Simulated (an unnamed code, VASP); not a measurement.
# Cross-check of Si7Sn13O40 (glassy 65SnO2-35SiO2 (mol %)) between VASP and the unnamed code, part 3 of 3

Aim: how closely do two programs agree when they are given the same cell, functional and k mesh? The structure shown is the start of the unnamed-code relaxation below; VASP solves that cell, so the two are compared at the walk's first step.

VASP 6.6.1 and the unnamed code.

So far. Step 6 (VASP: single point, PBE, start cell, pair 2): The run ends at a pressure of 2.09 GPa, with forces up to 0.39 eV/Å.

## (9) VASP: single point, PBE, start cell, pair 3

Level of this step: PBE; plane waves and PAW (Sn_d, Si, O) (VASP).

The same cell, functional and mesh now go to VASP, with its own data sets.

The input, INCAR:

```
SYSTEM = Si7Sn13O40
PREC = Accurate
ENCUT = 520
EDIFF = 1E-06
NELM = 120
ISMEAR = 0
SIGMA = 0.01
LREAL = Auto
ALGO = Normal
GGA = PE
NBANDS = 272
LORBIT = 11
LWAVE = .FALSE.
LCHARG = .FALSE.
ISIF = 2
LASPH = .TRUE.
GGA_COMPAT = .FALSE.
EFERMI = MIDGAP
NCORE = 2
```

The input, POSCAR:

```
Si7Sn13O40
1.0
    9.2126600000     -0.0331600000      0.0320200000
   -0.0334900000      9.6514800000     -0.3708900000
    0.0323400000     -0.3708900000      9.1360100000
Sn Si O
13 7 40
Direct
    0.4107795422      0.8906157779      0.4778746220
    0.0210041096      0.7291989372      0.3870486177
    0.3123768344      0.3011639906      0.0205446805
    0.9947618878      0.4019914662      0.1564514858
    0.6622842564      0.8349950762      0.7966699885
    0.6000573944      0.5126953482      0.9816144838
    0.9194486989      0.2840498824      0.8331657379
    0.3143463814      0.6625035824      0.1707146317
    0.6918747027      0.7838321827      0.2054465451
    0.3346647756      0.9518922813      0.9098973580
    0.2689281365      0.1683325518      0.6275192104
    0.6591687067      0.1499332223      0.0564034136
    0.9587402174      0.9625997172      0.0615279260
    0.6792285778      0.6116998058      0.5189819672
    0.4167883962      0.6163284297      0.7022589168
    0.1098217810      0.4803489962      0.6164551205
    0.7367444970      0.3023368332      0.3849320600
    0.6387636824      0.1387111003      0.6287201247
    0.0074549141      0.9535358527      0.7252420046
    0.2327823386      0.1265549235      0.2502716465
    0.2962510365      0.0817654855      0.4074908021
    0.3509947858      0.1012239404      0.1111430585
    0.5433950452      0.6123250303      0.1914956005
    0.0315101252      0.5596150564      0.4900877598
    0.7506436281      0.1797312377      0.4976707457
    0.0324469273      0.1216879601      0.7004582851
    0.9261398211      0.7948583890      0.1950687478
    0.6806005382      0.4463633926      0.4764179209
    0.5236501098      0.8890657093      0.2988370530
    0.2981219312      0.1594389435      0.8485967556
    0.6114550797      0.9633116371      0.6163745291
    0.0053769080      0.8630896100      0.5710960405
    0.6865259577      0.7170430486      0.9797013724
    0.8134078810      0.4318410395      0.0065586840
    0.2520583738      0.7610071524      0.3728519379
    0.7478678292      0.6751437200      0.6728054508
    0.8581592311      0.9305421006      0.8297660030
    0.6258570958      0.2534598234      0.2529294265
    0.1084633459      0.9272034685      0.8786677661
    0.4405157591      0.7692508376      0.7959275579
    0.5226029527      0.5049633382      0.7714256121
    0.7230404054      0.1941203872      0.7815606109
    0.4953407557      0.6560201695      0.5369248183
    0.0979349308      0.3467750419      0.9669844406
    0.8870171583      0.1682903942      0.0200541522
    0.1958500465      0.3397918576      0.5559597990
    0.5553844394      0.9944258966      0.9225514433
    0.3506741384      0.5082627375      0.0117535971
    0.7486663782      0.9787441014      0.1412907935
    0.5349306189      0.3076657296      0.9916453314
    0.0815564708      0.0412922180      0.2235881345
    0.2432061444      0.5843073124      0.6893300553
    0.7696546077      0.6930037132      0.3909238066
    0.9737753476      0.4436105908      0.7234176019
    0.4830829198      0.2104652575      0.6082185926
    0.2943565631      0.9559985267      0.6558273247
    0.2056270719      0.2966655039      0.2276755487
    0.1006824431      0.5832199368      0.2065219489
    0.9030474018      0.3279743661      0.3251448756
    0.2789799768      0.8241208384      0.0634549698
```

The input, KPOINTS:

```
Automatic mesh
0
Gamma
1 1 1
0 0 0
```

The projector-augmented-wave data sets are Sn_d, Si and O (PBE family, release 64).

The run is started by

```console
mpirun -np 8 vasp_gam
```

Numbers of over 12 decimals in the logs are rounded to 6 here.

The log of the run:

```text
[... set-up lines as in an earlier step ...]
 entering main loop
       N       E                     dE             d eps       ncg     rms          rms(c)
DAV:   1     0.112686468338E+05    0.11269E+05   -0.18988E+05   560   0.257E+03
DAV:   2     0.219516438205E+04   -0.90735E+04   -0.86436E+04   584   0.818E+02
DAV:   3    -0.171745148594E+03   -0.23669E+04   -0.22466E+04   592   0.332E+02
DAV:   4    -0.447073225527E+03   -0.27533E+03   -0.26793E+03   640   0.126E+02
[...]
DAV:  16    -0.395848961963E+03   -0.90719E-06   -0.33818E-05   696   0.221E-02    0.809E-03
DAV:  17    -0.395848962776E+03   -0.81303E-06   -0.16856E-05   696   0.151E-02    0.576E-03
DAV:  18    -0.395848962628E+03    0.14812E-06   -0.36670E-06   488   0.736E-03
   1 F= -.39584896E+03 E0= -.39584896E+03  d E =0.000000E+00
```

Parts of OUTCAR (step 9):

```text
  Total      -12.6806173     -2.4970924     -2.9819530     -0.6265026     -0.0481284      0.2644448
  in kB      -25.0497770     -4.9328519     -5.8906642     -1.2376172     -0.0950747      0.5223943
  external PRESSURE =     -11.9577643 kB  Pullay stress =       0.0000000 kB

 POSITION                                       TOTAL-FORCE (eV/Angst)
 -----------------------------------------------------------------------------------
      3.77000      8.40490      4.04870         0.016143     -0.035405     -0.070277
      0.18160      6.89360      3.26630         0.081634      0.036633     -0.123933
      2.86840      2.88870      0.08600         0.005838      0.071972      0.030094
      9.15600      3.78880      1.31210         0.016214     -0.030534     -0.035055
      6.09920      7.74150      6.98990         0.026423      0.136473      0.044629
      5.54270      4.56430      8.79710         0.051387     -0.096114      0.046649
      8.48800      2.40200      7.53590        -0.083429     -0.056351      0.049110
      2.87930      6.32040      1.32400        -0.028058     -0.049716      0.093616
      6.35440      7.46600      1.60840        -0.008088      0.055993      0.085452
      3.08070      8.83860      7.97050         0.029968     -0.037639     -0.045130
      2.49220      1.38300      5.67920         0.168678      0.062648     -0.050155
      6.06950      1.40430      0.48080         0.094731      0.009617     -0.132989
      8.80230      9.23590      0.23580        -0.088036      0.059005      0.009779
      6.25380      5.68880      4.53630        -0.142091      0.090732     -0.048212
[...]
-----------------------------------------------------------------------------------
    total drift:                               -0.014385     -0.014054      0.012974

  FREE ENERGIE OF THE ION-ELECTRON SYSTEM (eV)
  ---------------------------------------------------
  free  energy   TOTEN  =      -395.8489626277 eV

  energy  without entropy=     -395.8489626277  energy(sigma->0) =     -395.84896263

[... 1 part as in an earlier step ...]

[... 2 further parts left out ...]
[key lines of the parts left out:]
E-fermi :   4.0076
```

The run ends at a pressure of -1.20 GPa, with forces up to 0.35 eV/Å.

## (10) Side by side

Forces on 10 of the 60 atoms, those with the largest forces and the largest differences (eV/Å; atoms numbered as in POSCAR):

```csv
atom,"unnamed code x, y, z","VASP x, y, z"
Sn11,"0.211, 0.042, -0.023","0.169, 0.063, -0.050"
Si14,"-0.128, 0.129, -0.020","-0.142, 0.091, -0.048"
Si15,"-0.241, -0.121, -0.008","-0.285, -0.120, -0.030"
Si18,"-0.241, 0.165, -0.025","-0.225, 0.161, -0.033"
Si20,"-0.201, -0.147, -0.136","-0.195, -0.163, -0.095"
O51,"0.267, 0.125, -0.007","0.264, 0.118, 0.012"
O52,"0.278, -0.009, -0.031","0.267, -0.018, -0.041"
O54,"0.215, 0.057, -0.170","0.198, 0.067, -0.163"
O56,"0.057, -0.011, -0.043","0.031, -0.038, 0.017"
O59,"-0.332, -0.038, 0.085","-0.331, -0.043, 0.095"
```

The forces differ by 18 meV/Å r.m.s., which is 20.9 % of the r.m.s. force of 0.086 eV/Å (both taken over all components).

## (11) What came out

```yaml
r_m_s_force_difference_single_point_pbe_start_cell_pair_1: 19 meV/Å
r_m_s_force_difference_single_point_pbe_start_cell_pair_2: 18 meV/Å
r_m_s_force_difference_single_point_pbe_start_cell_pair_3: 18 meV/Å
```

What this shows: The r.m.s. force difference is 19 meV/Å (single point, PBE, start cell, pair 1), beyond the 12 meV/Å picked in this series as the mark of a large difference. What causes the difference of the single point, PBE, start cell, pair 1 pair stays open here. What causes the difference of the single point, PBE, start cell, pair 2 pair stays open here. What causes the difference of the single point, PBE, start cell, pair 3 pair stays open here. 8 further pairs of this series are not shown here. How closely two codes agree says nothing of how well the functional describes the real material.

[Lines on the potential files, build, host, timing and source positions are cut from VASP's logs without a mark.]

[Logs are printed without paths, hosts, clocks, repeated set-up lines and the standing remarks that a program may print on its own settings, such as how far it seeks lower states.]

[Hosts, paths, dates, database ids (printed as entryN), source tags and the programs' standing remarks are cut or masked in the printed files.]

[VASP runs that did not converge can be left out without a line of their own.]
